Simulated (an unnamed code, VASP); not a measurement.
## Be2Al: VASP beside the unnamed code

Wanted: the spread between two codes on one cell, functional and k mesh. The cell is generated by rule, not measured, and may not be a known phase. Of the first pair: The cell is taken from a series of runs on this material, whose earlier steps may have relaxed, scaled, displaced or heated it; both programs get it as it stands.

Main program and level: unnamed code; plane waves, with VASP 6.6.1 beside it; PBEsol.

## 1. Starting point

The structure is orthorhombic, space group Pmmn (No. 59). Conventional cell: a = 3.741 Å, b = 4.301 Å, c = 4.400 Å, α = 90.00°, β = 90.00°, γ = 90.00°. Be has 4 Be at 2.14 to 2.15 Å and 4 Al at 2.40 to 2.50 Å nearest. Nearest to Al lie 8 Be at 2.40 to 2.50 Å. Farther neighbours are not listed.

Structure file:

```cif
data_structure
_symmetry_space_group_name_H-M 'Pmmn:1'
_symmetry_Int_Tables_number 59
_cell_length_a 3.7414
_cell_length_b 4.3007
_cell_length_c 4.4002
_cell_angle_alpha 90.000
_cell_angle_beta 90.000
_cell_angle_gamma 90.000
_cell_volume 70.80
loop_
_atom_site_label
_atom_site_type_symbol
_atom_site_symmetry_multiplicity
_atom_site_Wyckoff_symbol
_atom_site_fract_x
_atom_site_fract_y
_atom_site_fract_z
_atom_site_occupancy
Be1 Be 4 e 0.00000 0.75010 0.61832 1
Al1 Al 2 b 0.00000 0.50000 0.10618 1
```

## 2. VASP: relaxation of cell and atoms, PBEsol, pair 1

The relaxed volume is the usual yardstick between codes: in a stiff, nearly cubic crystal its relative difference is about their pressure difference at one cell divided by the bulk modulus.

Lines of VASP's logs that name or quote its potential files are left out.

The input, INCAR:

```
SYSTEM = Be2Al
PREC = Accurate
ENCUT = 600
EDIFF = 1E-07
NELM = 120
ISMEAR = 1
SIGMA = 0.15
LREAL = .FALSE.
ALGO = Normal
GGA = PS
NBANDS = 13
LORBIT = 11
LWAVE = .FALSE.
LCHARG = .FALSE.
ISIF = 3
IBRION = 2
NSW = 80
EDIFFG = -0.005
LASPH = .TRUE.
GGA_COMPAT = .FALSE.
NELMIN = 4
KPAR = 2
```

The input, POSCAR:

```
Be2Al
1.0
    3.7413870000      0.0000000000      0.0000000000
    0.0000000000      4.3007080000      0.0000000000
    0.0000000000      0.0000000000      4.4001990000
Be Al
4 2
Direct
    0.4999998664      0.7500976583      0.6183156716
    0.0000000000      0.2500976583      0.3816843284
    0.4999998664      0.2499023417      0.6183156716
    0.0000000000      0.7499023417      0.3816843284
    0.4999998664      0.5000000000      0.1061779251
    0.0000000000      0.0000000000      0.8938220749
```

The input, KPOINTS:

```
Automatic mesh
0
Gamma
8 8 8
0 0 0
```

The projector-augmented-wave data sets are Be and Al (PBE family, release 64).

Started as:

```console
$ mpirun -np 2 vasp_std
```

Numbers of over 12 decimals in the logs are rounded to 6 here.

The log of the run:

```text
[banner, memory and clock lines left out]
running    2 mpi-ranks, on    1 nodes
 distrk:  each k-point on    1 cores,    2 groups
 distr:  one band on    1 cores,    1 groups

 POSCAR found type information on POSCAR BeAl
 POSCAR found :  2 types and       6 ions
|                                                                             |
|               ----> ADVICE to this user running VASP <----                  |
|                                                                             |
|     You enforced a specific xc type in the INCAR file but a different       |
|     [... a line on the potential file left out ...]
|     I HOPE YOU KNOW WHAT YOU ARE DOING!                                     |
|                                                                             |

 LDA part: xc-table for (Slater+PW92), standard interpolation
 POSCAR, INCAR and KPOINTS ok, starting setup
 FFT: planning ... GRIDC
 FFT: planning ... GRID_SOFT
 FFT: planning ... GRID
 WAVECAR not read
 entering main loop
       N       E                     dE             d eps       ncg     rms          rms(c)
DAV:   1     0.126901045007E+02    0.12690E+02   -0.56345E+03  3250   0.971E+02
DAV:   2    -0.213526608715E+02   -0.34043E+02   -0.31191E+02  4174   0.138E+02
DAV:   3    -0.229484545202E+02   -0.15958E+01   -0.15433E+01  4383   0.287E+01
DAV:   4    -0.229745810921E+02   -0.26127E-01   -0.26089E-01  3885   0.412E+00
DAV:   5    -0.229751035161E+02   -0.52242E-03   -0.52237E-03  4395   0.629E-01    0.372E+00
DAV:   6    -0.222938893877E+02    0.68121E+00   -0.10217E+00  3610   0.524E+00    0.171E+00
DAV:   7    -0.221965344739E+02    0.97355E-01   -0.28988E-01  4282   0.303E+00    0.625E-01
DAV:   8    -0.221887025443E+02    0.78319E-02   -0.25020E-02  3695   0.970E-01    0.256E-01
DAV:   9    -0.221882982146E+02    0.40433E-03   -0.19092E-03  4159   0.296E-01    0.860E-02
DAV:  10    -0.221882410671E+02    0.57147E-04   -0.24310E-04  3805   0.979E-02    0.317E-02
DAV:  11    -0.221882439660E+02   -0.28989E-05   -0.14431E-05  4341   0.281E-02    0.140E-02
DAV:  12    -0.221882422090E+02    0.17569E-05   -0.62004E-06  3780   0.127E-02    0.145E-03
DAV:  13    -0.221882422285E+02   -0.19462E-07   -0.23100E-07  3790   0.335E-03
   1 F= -.22188242E+02 E0= -.22188842E+02  d E =-.221882E+02
[...]
2 F= -.22190089E+02 E0= -.22190883E+02  d E =-.184727E-02
[...]
3 F= -.22190341E+02 E0= -.22191201E+02  d E =-.209828E-02
[...]
4 F= -.22190524E+02 E0= -.22191390E+02  d E =-.183611E-03
[...]
5 F= -.22190621E+02 E0= -.22191492E+02  d E =-.280658E-03
[...]
6 F= -.22190624E+02 E0= -.22191495E+02  d E =-.283079E-03
 curvature:  -1.47 expect dE=-0.806E-04 dE for cont linesearch -0.956E-10
 trial: gam= 0.24692 g(F)=  0.611E-05 g(S)=  0.488E-04 ort =-0.121E-06 (trialstep = 0.143E+01)
 search vector abs. value=  0.686E-04
 bond charge predicted
       N       E                     dE             d eps       ncg     rms          rms(c)
DAV:   1    -0.221906578011E+02   -0.34272E-04   -0.67910E-04  3570   0.182E-01    0.137E-02
DAV:   2    -0.221906541000E+02    0.37011E-05   -0.12478E-05  4272   0.273E-02    0.569E-03
DAV:   3    -0.221906524215E+02    0.16785E-05   -0.17048E-06  3895   0.876E-03    0.216E-03
DAV:   4    -0.221906519805E+02    0.44102E-06   -0.23201E-07  3421   0.331E-03    0.706E-04
DAV:   5    -0.221906519255E+02    0.55010E-07   -0.10240E-08  1985   0.883E-04
   7 F= -.22190652E+02 E0= -.22191512E+02  d E =-.283416E-04
 trial-energy change:   -0.000028  1 .order   -0.000030   -0.000078    0.000019
 step:   1.1310(harm=  1.1533)  dis= 0.00051  next Energy=   -22.190654 (dE=-0.303E-04)
 reached required accuracy - stopping structural energy minimisation
```

From OUTCAR (step 2):

```text
ion  position               nearest neighbor table
   1  0.500  0.750  0.618-   4 2.14   4 2.14   3 2.15   3 2.15   5 2.40   6 2.47   6 2.47   5 2.50

  LATTYP: Found a simple orthorhombic cell.
 ALAT       =     3.7413870000
 B/A-ratio  =     1.1494956282
 C/A-ratio  =     1.1760876381

 Subroutine GETGRP returns: Found  8 space group operations
 (whereof  4 operations were pure point group operations)

The static configuration has the point symmetry C_2v.
 The point group associated with its full space group is D_2h.

 Found    125 irreducible k-points:

   k-points           NKPTS =    125   k-points in BZ     NKDIM =    125   number of bands    NBANDS=     13

   dimension x,y,z NGX =    30 NGY =   36 NGZ =   36
   dimension x,y,z NGXF=    60 NGYF=   72 NGZF=   72

   ENCUT  =  600.0 eV  44.10 Ry    6.64 a.u.   7.47  8.59  8.79*2*pi/ulx,y,z

   NELECT =      14.0000    total number of electrons

 k-points in reciprocal lattice and weights: Automatic mesh
   0.00000000  0.00000000  0.00000000       0.002
   0.12500000  0.00000000  0.00000000       0.004
   0.25000000  0.00000000  0.00000000       0.004
   0.37500000  0.00000000  0.00000000       0.004
   0.50000000  0.00000000  0.00000000       0.002
   0.00000000  0.12500000  0.00000000       0.004
   0.12500000  0.12500000  0.00000000       0.008
   0.25000000  0.12500000  0.00000000       0.008
   0.37500000  0.12500000  0.00000000       0.008
[...]
0.37500000  0.50000000  0.50000000       0.004
   0.50000000  0.50000000  0.50000000       0.002

 average (electrostatic) potential at core
       1 -33.4565       2 -33.4565       3 -33.4565       4 -33.4565       5 -73.7259
       6 -73.7259

 E-fermi :   6.1884

 k-point     1 :       0.0000    0.0000    0.0000
  band No.  band energies     occupation
    ...
      2       1.1956      2.00000
      3       2.4893      2.00000
      4       2.7656      2.00000
      5       3.4592      2.00000
      6       3.5066      2.00000
      7       7.2206     -0.00000
      8       7.6312     -0.00000
      9       8.8903     -0.00000
     10       9.1003     -0.00000
     11       9.1736     -0.00000
    ...

 k-point     2 :       0.1250    0.0000    0.0000
  band No.  band energies     occupation
    ...
      2       1.2853      2.00000
      3       2.5207      2.00000
      4       2.5934      2.00000
      5       2.9514      2.00000
      6       3.6265      2.00000
      7       7.3172     -0.00000
      8       8.2893     -0.00000
      9       8.3126     -0.00000
     10       9.1201     -0.00000
     11       9.4298      0.00000
    ...

 k-point     3 :       0.2500    0.0000    0.0000
  band No.  band energies     occupation
    ...
      2       0.7505      2.00000
      3       1.9538      2.00000
      4       2.8780      2.00000
      5       3.2432      2.00000
      6       3.9827      2.00000
      7       6.3654     -0.07026
      8       7.3229     -0.00000
      9       8.2035     -0.00000
     10       8.4666     -0.00000
     11       9.1811     -0.00000
    ...

  Total       -0.0131946      0.0004167     -0.0184302      0.0000000      0.0000000      0.0000000
  in kB       -0.2967315      0.0093719     -0.4144755      0.0000000      0.0000000      0.0000000
  external PRESSURE =      -0.2339450 kB  Pullay stress =       0.0000000 kB

  energy-cutoff  :      600.00
  volume of cell :       71.24
      direct lattice vectors                 reciprocal lattice vectors
     3.739786530  0.000000000  0.000000000     0.267394941  0.000000000  0.000000000
     0.000000000  4.329874640  0.000000000     0.000000000  0.230953569  0.000000000
     0.000000000  0.000000000  4.399676522     0.000000000  0.000000000  0.227289437

 POSITION                                       TOTAL-FORCE (eV/Angst)
 -----------------------------------------------------------------------------------
      1.86989      3.24776      2.72658         0.000000     -0.001085      0.000442
      0.00000      1.08283      1.67309         0.000000     -0.001085     -0.000442
      1.86989      1.08211      2.72658         0.000000      0.001085      0.000442
      0.00000      3.24705      1.67309         0.000000      0.001085     -0.000442
      1.86989      2.16494      0.47329         0.000000      0.000000     -0.002153
      0.00000      0.00000      3.92639         0.000000      0.000000      0.002153
 -----------------------------------------------------------------------------------
    total drift:                               -0.000009      0.000000      0.000010

  FREE ENERGIE OF THE ION-ELECTRON SYSTEM (eV)
  ---------------------------------------------------
  free  energy   TOTEN  =       -22.1906519255 eV

  energy  without entropy=      -22.1932328064  energy(sigma->0) =      -22.19151222

 reached required accuracy - stopping structural energy minimisation

 total charge
# of ion       s       p       d       tot
------------------------------------------
    1        0.428   0.687   0.000   1.115
    2        0.428   0.687   0.000   1.115
    3        0.428   0.687   0.000   1.115
    4        0.428   0.687   0.000   1.115
    5        0.402   0.393   0.000   0.794
    6        0.402   0.393   0.000   0.794
--------------------------------------------------
tot          2.516   3.533   0.000   6.050

[... 3 further parts left out ...]
```

## 3. The unnamed code: relaxation of cell and atoms, PBEsol, pair 1

The unnamed code runs on its default PAW (the set named soft_2) files.

The same cell, functional, mesh and smearing now go to the unnamed code, which takes its cutoff from its data sets.

The input, input.yaml:

```yaml
crystal:
  lattice:
    - [3.7413869993, 0.0, 0.0]
    - [0.0, 4.3007083455, 0.0]
    - [0.0, 0.0, 4.4001989219]
  atoms:
    - { symbol: Be, position: [0.5, 0.7500976121, 0.6183156037] }
    - { symbol: Be, position: [0.0, 0.2500976121, 0.3816843963] }
    - { symbol: Be, position: [0.5, 0.2499023879, 0.6183156037] }
    - { symbol: Be, position: [0.0, 0.7499023879, 0.3816843963] }
    - { symbol: Al, position: [0.5, 0.5, 0.1061779959] }
    - { symbol: Al, position: [0.0, 0.0, 0.8938220041] }
kpoints:
  mp_grid: { grid: [8, 8, 8] }
hamiltonian:
  xc: pbesol
scf:
  occupations: { method: methfessel_paxton, width: 0.15 }
output:
  forces: true
  stress: true
  eigenvalues: true
relax:
  adjacent_minimum: "off"
  f_tol: 0.001
  max_steps: 60
  cell: { stress_tol: 0.01 }
```

Started as:

```console
$ dft run input.yaml --threads 4 --pin off --max-ram 7168MiB --backend cpu --events-out ev --progress --plain --runs-dir out
```

The log of the run:

```text
Engine: dft, aarch64-unknown-linux-gnu
Pseudopotentials: kind: paw
Pseudopotential: Be, paw, valence charge 2, recommended cutoff 420 eV (normal), Be.paw
Pseudopotential: Al, paw, valence charge 3, recommended cutoff 420 eV (normal), Al.paw
Functional definition: PBEsol
  exchange = pbesol_x
  correlation = pbesol_c
Crystal: 6 atoms, lattice volume = 70.802 Å³
Basis set: ecut = 420 eV, 1377 PW (Γ), exchange–correlation on 54×60×60 points (8 copies of the dense FFT grid, shifted against one another)
Bands: 13, of which v1, the nominal top of the filled ones, is band 7 counted from 1 (6 counted from 0)
Symmetry: 8 space group operations
Space group: Pmmn (ITA 59), of the structure as read, at distance tolerance 4.1e-5 Å
k-points: 125 of 512
Non-local potential: Be, projectors of the file, l = 0: 2, l = 1: 2, l = 2: 1
Non-local potential: Al, projectors of the file, l = 0: 2, l = 1: 2, l = 2: 1
PAW form: soft (Blöchl's): semilocal exchange-correlation on the pseudo side does not see the compensation charge
PAW frozen core: Be, regenerated for the run's functional, and the local potential with it (the file was generated under x = pbe(κ = 0.804, μ = 0.219515), c = pbe(β = 0.066725))
PAW frozen core: Al, regenerated for the run's functional, and the local potential with it (the file was generated under x = pbe(κ = 0.804, μ = 0.219515), c = pbe(β = 0.066725))
PAW one-centre angular grid: Be, 110 points (default); XC on 64 Gauss nodes
PAW one-centre angular grid: Al, 110 points (default); XC on 64 Gauss nodes
Initial density: superposition of atomic densities (neutral atoms: chi_scale 0, normalization atom), corrected by the library's trained network
Initial wavefunctions: pseudopotential atomic-orbital guess
Functional: x = pbesol(κ = 0.804, μ = 0.123457), c = pbesol(β = 0.046)
SCF iter   1: F=—  HF=-1408.514367 eV  |F-HF|=—  |Δ(HF+E_count)|=         —  Δρ=3.94e-3  dr2=3.02e-2  ethr=1.77e-3  ⟨swp⟩=5.9  Hψ=11626  notcnv=0  defer=8
preconditioner: auto → Kerker (q_TF=auto, 2.082 Å⁻¹)  [metal: Δε(μ)=0.038 eV  Ē_g=7.461 eV  σ=0.150 eV  W_gap=0.21  n_scr=10 (ndim 8)  ℏωp=16.5 eV  f_vac=0.000  D(μ)=1.40/eV (n_scr^D=6)]
SCF iter   2: F=—  HF=-1408.507960 eV  |F-HF|=—  |Δ(HF+E_count)|=   6.41e-3  S|Δr|=    0.00e0  Δρ=2.23e-3  dr2=9.05e-3  ethr=2.16e-4  ⟨swp⟩=1.0  Hψ=2625  notcnv=0  defer=6
SCF iter   3: F=—  HF=-1408.505247 eV  |F-HF|=—  |Δ(HF+E_count)|=   2.71e-3  S|Δr|=    0.00e0  Δρ=2.69e-4  dr2=6.22e-5  ethr=6.47e-5  ⟨swp⟩=2.6  Hψ=2227  notcnv=0  defer=6
SCF iter   4: F=—  HF=-1408.505155 eV  |F-HF|=—  |Δ(HF+E_count)|=   9.22e-5  S|Δr|=    0.00e0  Δρ=5.41e-5  dr2=2.69e-6  ethr=4.44e-7  ⟨swp⟩=2.3  Hψ=2399  notcnv=0  defer=6
SCF iter   5: F=-1408.505155 eV  HF=-1408.505155 eV  |F-HF|=1.25e-8  |Δ(HF+E_count)|=   1.85e-7  S|Δr|=    0.00e0  Δρ=8.63e-6  dr2=6.63e-8  ethr=7.14e-10  ⟨swp⟩=6.8  Hψ=9669  notcnv=0
SCF 1 converged in 5 iterations: F = -1408.505155 eV  dr2 = 6.63e-8
  greatest PAW one-centre occupation: 0.430 electrons in one spin orbital (limit 2), on the Al atom at site 5 (counted from 0), in its partial waves of l = 0
relax step   1: F+E_penalty+E_count = -1408.50515486 eV  Δ(F+E_penalty+E_count) = +0.000e0 eV  max|allowed force component| = 3.400e-2 eV/Å  Δτ_max = 0.0000 Å  P = +0.187 GPa  Ω = 70.802 Å³  (5 SCF iters, dr2 threshold 1.00e-7 eV, accepted)
[...]
relax step   2: F+E_penalty+E_count = -1408.50710267 eV  Δ(F+E_penalty+E_count) = -1.948e-3 eV  max|allowed force component| = 2.065e-2 eV/Å  Δτ_max = 0.0046 Å  P = +0.155 GPa  Ω = 70.936 Å³  energy of the carried Pulay correction = -3.057e-5 eV  (3 SCF iters, dr2 threshold 6.00e-7 eV, accepted)
[...]
relax step   3: F+E_penalty+E_count = -1408.50721672 eV  Δ(F+E_penalty+E_count) = -1.141e-4 eV  max|allowed force component| = 3.337e-3 eV/Å  Δτ_max = 0.0026 Å  P = +0.029 GPa  Ω = 71.058 Å³  energy of the carried Pulay correction = -5.832e-5 eV  (3 SCF iters, dr2 threshold 9.52e-8 eV, accepted)
[...]
relax step   4: F+E_penalty+E_count = -1408.50721562 eV  Δ(F+E_penalty+E_count) = +1.103e-6 eV  max|allowed force component| = 4.495e-4 eV/Å  Δτ_max = 0.0003 Å  P = -0.001 GPa  Ω = 71.081 Å³  energy of the carried Pulay correction = -6.359e-5 eV  (3 SCF iters, dr2 threshold 7.20e-9 eV, accepted)
[...]
relax step   5: F+E_penalty+E_count = -1408.50728108 eV  Δ(F+E_penalty+E_count) = -6.546e-5 eV  max|allowed force component| = 4.568e-4 eV/Å  Δτ_max = 0.0000 Å  P = +0.001 GPa  Ω = 71.081 Å³  stress off target by 2.84e-3 GPa  SCF on the basis re-selected at this cell (its energy is not comparable with the rows above)  (5 SCF iters)
basis re-selected at this cell: Δ(F+E_penalty+E_count) = -6.546e-5 eV, ΔP = +0.001 GPa vs the last step (what re-selecting the basis moved, of the pressure what is left beyond the Pulay correction that the steps carried, after the strain that the cell walked since its last selection, with what the two solves' SCF thresholds leave and, on support functions, any second-order correction that the steps lacked; it is no measure of the basis error at this ecutwfc). The dense FFT grid was sized anew with the basis: this SCF ran on 25×30×30 points, the steps before it on 27×30×30, so part of this shift can come from that change (see relax.cell in the input reference). [rest of the remark cut]
SCF converged after 5 iterations
Stability not checked: this state was not tested for a lower state beside it, because cold or Methfessel-Paxton smearing, or corrected tetrahedra, fill the levels in a way that the test cannot read (fill_not_monotonic; see scf.lower_state_search)
Free energy (F): -1408.507281 eV
Harris-Foulkes:  -1408.507281 eV  (|F-HF|=2.27e-13)
Internal energy: -1408.509847 eV  (E = F + TS)
E sigma→0 (E₀):  -1408.507922 eV
Entropy (-TS):   0.002566 eV (0.428 meV/atom)
Fermi energy:    6.665417 eV
--- Per-component energies (eV) ---
  E_band       = 34.275599
  E_kinetic    = 125.614951
  E_local      = 12.176909  (includes V_loc(G=0)·N_el)
  E_nonlocal   = 39.652098
  E_hartree    = 4.340014
  E_xc         = -155.210558
  E_vxc        = -138.836342  (∫ρ·V_xc dr)
  E_paw        = -1138.735908  (= ΣΔE_a)
  E_vpaw       = -13.012042  (= ΣTr[D̂ρ^β])
  E_aug_tail   = -0.000006  (compensation charges beyond the density's cutoff)
  E_ewald      = -296.423752
  E_core_change = 0.076403  (= ΣΔE_core)
  E_smearing   = 0.002566  (= −TS)
  E_closure    = 0.000000  (closes the sum)
  Σ components = -1408.507281   (vs F -1408.507281, Δ=0.00e0)
--- Forces (eV/Å), atoms counted from 1 ---
  atom   1  Be    -0.00000000     0.00045679    -0.00008235
  atom   2  Be    -0.00000000     0.00045679     0.00008235
  atom   3  Be     0.00000000    -0.00045679    -0.00008235
  atom   4  Be     0.00000000    -0.00045679     0.00008235
  atom   5  Al    -0.00000000    -0.00000000     0.00014271
  atom   6  Al     0.00000000     0.00000000    -0.00014271
  max |Σ_I F_I| component: 6.94e-18 eV/Å
--- Stress (GPa, compression-positive) ---
       -0.000047      -0.000000      -0.000000
       -0.000000       0.002838      -0.000000
       -0.000000      -0.000000      -0.000396
  P = ⅓ Tr σ = 0.0008 GPa (0.008 kbar)
--- Band table (eV; the first three rows and the last of 125) ---
  k-point 0: bands = [... 3 lower, 3.2395, 3.9338, 3.9835, 7.6993, 8.1086, 9.3663, 9.5779, 9.6491, ... 2 higher]
  k-point 1: bands = [... 3 lower, 4.0230, 4.0528, 4.5306, 7.6666, 7.8033, 8.2659, 9.7292, 9.8236, ... 2 higher]
  k-point 2: bands = [... 3 lower, 4.2528, 4.2748, 5.8503, 6.9253, 7.2448, 8.1529, 8.5666, 9.9486, ... 2 higher]
  k-point 124: bands = [... 3 lower, 1.9747, 2.1612, 2.1612, 2.7299, 2.7299, 13.2314, 13.2314, 13.6873, ... 2 higher]
--- Relaxed structure (4 steps of the walk, 4 accepted, 1 SCFs on fresh bases) ---
  F+E_penalty+E_count = -1408.50728108 eV   max|allowed force component| = 4.568e-4 eV/Å   (the final SCF, on the basis selected at the relaxed cell)
  cell:  # Å, volume = 71.0808 Å³
    - [3.736861, 0, 0]
    - [0, 4.326818, 1.2319094977322671e-18]
    - [0, 1.2604079161684442e-18, 4.396191]
  atoms:
    - { symbol: Be, position: [0.5, 0.750048, 0.619675] }
    - { symbol: Be, position: [0, 0.250048, 0.380325] }
    - { symbol: Be, position: [0.5, 0.249952, 0.619675] }
    - { symbol: Be, position: [0, 0.749952, 0.380325] }
    - { symbol: Al, position: [0.5, 0.500000, 0.107533870438] }
    - { symbol: Al, position: [0, 0, 0.892466] }
```

It took 10 s on 4 threads of Arm Neoverse V1, shared host.

## 4. Differences

Known differences besides the potentials themselves: the cutoff is 420 eV in the unnamed code and 600 eV in VASP; the unnamed code makes its cores anew for this functional, VASP keeps those of its PBE data sets; the unnamed code adds a Pulay correction to the stress that steers its cell, VASP none. Total energies have different zeros and are not compared.

Compared:

```csv
quantity,unnamed code,VASP,difference
volume (Å³),71.08,71.24,-0.23 %
"edge a after relaxation, in the typed setting (Å)",3.737,3.740,-0.08 %
"edge b after relaxation, in the typed setting (Å)",4.327,4.330,-0.07 %
"edge c after relaxation, in the typed setting (Å)",4.396,4.400,-0.08 %
```

(Continued in part 2 of 2.)

[Lines on the potential files, build, host, timing and source positions are cut from VASP's logs without a mark.]

[Logs are printed without paths, hosts, clocks, repeated set-up lines and the standing remarks that a program may print on its own settings, such as how far it seeks lower states.]

[Hosts, paths, dates, database ids (printed as entryN), source tags and the programs' standing remarks are cut or masked in the printed files.]

[VASP runs that did not converge can be left out without a line of their own.]
